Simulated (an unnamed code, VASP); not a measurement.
# Si33O64 (start site: Si_i (4-fold void)) in two plane-wave programs, part 2 of 2

Wanted: the spread between two codes on one cell, functional and k mesh. Of the first pair: The structure shown is the start of the unnamed-code relaxation below; VASP solves that cell, so the two are compared at the walk's first step.

VASP 6.6.1 and the unnamed code.

So far. Step 3 (VASP: single point, r2SCAN, start cell, pair 1): The run ends at a pressure of 14.25 GPa, with forces up to 8.2 eV/Å.

**6. VASP: single point, r2SCAN, relaxed atoms in a fixed cell, pair 2**

Level of this step: r2SCAN; plane waves and PAW (Si, O) (VASP).

The same cell, functional and mesh now go to VASP, with its own data sets.

File INCAR:

```
SYSTEM = Si33O64
PREC = Accurate
ENCUT = 580
EDIFF = 1E-06
NELM = 120
ISMEAR = 0
SIGMA = 0.01
LREAL = Auto
ALGO = Normal
METAGGA = R2SCAN
LASPH = .TRUE.
NBANDS = 328
LORBIT = 11
LWAVE = .FALSE.
LCHARG = .FALSE.
ISIF = 2
ISYM = 0
GGA_COMPAT = .FALSE.
EFERMI = MIDGAP
LMIXTAU = .TRUE.
NCORE = 2
```

File POSCAR:

```
Si33O64
1.0
    0.0000000000      8.3695907200      5.3368095000
    8.3695907200      0.0000000000      5.3368095000
    8.3695907200      8.3695907200      0.0000000000
Si O
33 64
Direct
    0.9988863487      0.9980720757      0.9994708507
    0.2475246463      0.2456014920      0.2525269008
[... 3 atom lines left out ...]
    0.2494631604      0.2475964146      0.7491615489
[... 1 atom line left out ...]
    0.3665203445      0.3680415742      0.8787204262
[... 2 atom lines left out ...]
    0.1235616398      0.6215575578      0.1276123070
[... 1 atom line left out ...]
    0.0245253991      0.4978331796      0.4938189229
[... 3 atom lines left out ...]
    0.4997964057      0.9983446535      0.9993080523
[... 2 atom lines left out ...]
    0.8776420754      0.3666535967      0.3742831048
[... 1 atom line left out ...]
    0.7408657029      0.2546336520      0.7411406916
    0.6257982677      0.1183418927      0.6220120121
[... 2 atom lines left out ...]
    0.7520694176      0.7498368028      0.2472295982
[... 1 atom line left out ...]
    0.8810951081      0.8673118790      0.3718735540
    0.4971587213      0.4930617589      0.5009472105
[... 1 atom line left out ...]
    0.5762905136      0.6642812027      0.7020052962
[... 1 atom line left out ...]
    0.6926058043      0.5252560485      0.5921788957
[... 4 atom lines left out ...]
    0.0287674586      0.2183107648      0.3749989422
[... 3 atom lines left out ...]
    0.9991020288      0.9986282600      0.6528447961
    0.2435258557      0.2450389373      0.9058669295
[... 3 atom lines left out ...]
    0.2815325041      0.4677910448      0.6238102044
[... 1 atom line left out ...]
    0.4710459811      0.2692753303      0.6226642276
    0.9994502203      0.4962603414      0.1538012171
[... 1 atom line left out ...]
    0.9979274052      0.4985144599      0.3484732262
[... 1 atom line left out ...]
    0.0492069979      0.7322681475      0.3564718648
[... 3 atom lines left out ...]
    0.0284590103      0.4871348078      0.6527292103
[... 2 atom lines left out ...]
    0.2521950045      0.7488779617      0.5969601870
[... 2 atom lines left out ...]
    0.2171937461      0.5285411898      0.8738949058
    0.4574009181      0.7867985833      0.6309978806
[... 1 atom line left out ...]
    0.7510117790      0.2448239903      0.3987694980
[... 7 atom lines left out ...]
    0.7484397632      0.2514610569      0.8999825885
    0.5001714541      0.9915909410      0.8458243728
    0.7528730635      0.2343419026      0.5924770562
    0.5137957571      0.2111695875      0.8853255132
    0.8448761293      0.5392339242      0.5987707052
    0.7196897714      0.0285073095      0.8725948869
    0.9724957524      0.2793512889      0.6206580890
[... 1 atom line left out ...]
    0.7682167243      0.7421531001      0.3893339885
    0.5030085365      0.4969854581      0.3453855511
    0.7497383780      0.7486620826      0.0966564196
    0.5309826913      0.7174970159      0.3754353090
    0.7784121777      0.9708775071      0.1233257541
    0.7212809556      0.5212961926      0.3810426468
    0.9752597074      0.7772152975      0.1176793861
    0.4840154428      0.4803571006      0.6598212589
[... 1 atom line left out ...]
    0.4607362501      0.4836006894      0.8878332206
    0.7527172152      0.7866117812      0.5869718120
[... 1 atom line left out ...]
    0.7818151683      0.9697716628      0.6294952042
    0.7228856842      0.5280950755      0.8704974592
    0.9781443022      0.7746852733      0.6235594321
```

File KPOINTS:

```
Points of the shifted mesh
1
Reciprocal
 0.2500000000  0.2500000000  0.2500000000 1
```

Potentials, in the order of the species: Si and O (PBE family, release 64).

Launch:

```sh
> mpirun -np 8 vasp_std
```

The program printed:

```text
[banner, memory and clock lines left out]
running    8 mpi-ranks, on    1 nodes
[...]
[... a notice as in an earlier step ...]

 LDA part: xc-table for (None), standard interpolation
 POSCAR, INCAR and KPOINTS ok, starting setup
[...]
entering main loop
       N       E                     dE             d eps       ncg     rms          rms(c)
DAV:   1     0.286158501414E+04    0.28616E+04   -0.31736E+05   656   0.174E+03
DAV:   2    -0.968063539480E+03   -0.38296E+04   -0.37409E+04   768   0.373E+02
DAV:   3    -0.116164629717E+04   -0.19358E+03   -0.19235E+03   792   0.848E+01
DAV:   4    -0.116403017469E+04   -0.23839E+01   -0.23739E+01   776   0.102E+01
[...]
DAV:  19    -0.935798637998E+03    0.51633E-05   -0.64004E-06   696   0.736E-03    0.226E-03
DAV:  20    -0.935798644026E+03   -0.60278E-05   -0.16840E-06   456   0.430E-03    0.835E-04
DAV:  21    -0.935798644928E+03   -0.90223E-06   -0.13534E-07   400   0.114E-03
   1 F= -.93579864E+03 E0= -.93579864E+03  d E =0.000000E+00
```

From OUTCAR (step 6):

```text
  Total       40.1279873     41.9712974     61.5774059     -2.5133242     13.1469782     -1.9392007
  in kB       85.9879947     89.9379197    131.9507408     -5.3856603     28.1719162     -4.1554035
  external PRESSURE =     102.6255517 kB  Pullay stress =       0.0000000 kB

 POSITION                                       TOTAL-FORCE (eV/Angst)
 -----------------------------------------------------------------------------------
     16.71862     16.72543     10.65739         0.010661      0.003342      0.012145
      4.16913      4.18523      2.63172        -0.012004     -0.001872      0.015100
      2.07660      2.08244      1.30131        -0.000613     -0.004095     -0.002703
      6.24646      6.29532      3.98893        -0.005525     -0.002741      0.014582
     12.52114      4.18656      5.33184        -0.004530     -0.009747     -0.000556
      8.34246      8.35808      2.65271         0.013262     -0.009656     -0.011624
      6.28793      6.23283      1.31950         0.001586      0.007160     -0.005783
     10.43489     10.42216      3.92022         0.023671      0.017913      0.036539
      4.16394      8.35630      7.98051         0.002119      0.003771      0.007306
      8.34607      4.19385      5.40079        -0.020223      0.031010     -0.009033
      6.27025      2.10222      3.97656         0.005242      0.006470      0.012574
     10.42523      6.29295      6.67199         0.017480      0.000519      0.006740
      8.29972      4.33833      2.78773        -0.025093      0.029159      0.014225
     12.60285      8.28869      5.29117        -0.025752      0.011503      0.024425
[...]
-----------------------------------------------------------------------------------
    total drift:                                0.008521     -0.012809      0.035091

  FREE ENERGIE OF THE ION-ELECTRON SYSTEM (eV)
  ---------------------------------------------------
  free  energy   TOTEN  =      -935.7986449285 eV

  energy  without entropy=     -935.7986449285  energy(sigma->0) =     -935.79864493

[... 1 part as in an earlier step ...]

[... 2 further parts left out ...]
[key lines of the parts left out:]
E-fermi :  12.7820
```

The run ends at a pressure of 10.26 GPa, with forces up to 0.15 eV/Å.

**7. Comparison**

The two programs side by side:

| quantity | unnamed code | VASP | difference |
| --- | --- | --- | --- |
| gap on the k mesh (eV) | 3.893 | 3.860 | +0.033 |

The largest component of a force difference here is 141 meV/Å. A gap on the mesh is an upper bound, since the band edges may lie between its points.

**8. What came out**

```yaml
r_m_s_force_difference_single_point_r2scan_start_cell_pair_1: 1.5 % of the r.m.s. force
r_m_s_force_difference_single_point_r2scan_relaxed_atoms_in_a_fixed_cell_pair_2: 19 meV/Å
```

**Reading.** The r.m.s. force difference is 19 meV/Å (single point, r2SCAN, relaxed atoms in a fixed cell, pair 2), beyond the 12 meV/Å picked in this series as the mark of a large difference. What causes the difference of the single point, r2SCAN, relaxed atoms in a fixed cell, pair 2 pair stays open here. Such differences can come from data sets, numerical settings and the points named under the comparisons, not from the functional's error against experiment.

[Lines on the potential files, build, host, timing and source positions are cut from VASP's logs without a mark.]

[Logs are printed without paths, hosts, clocks, repeated set-up lines and the standing remarks that a program may print on its own settings, such as how far it seeks lower states.]

[Hosts, paths, dates, database ids (printed as entryN), source tags and the programs' standing remarks are cut or masked in the printed files.]

[VASP runs that did not converge can be left out without a line of their own.]
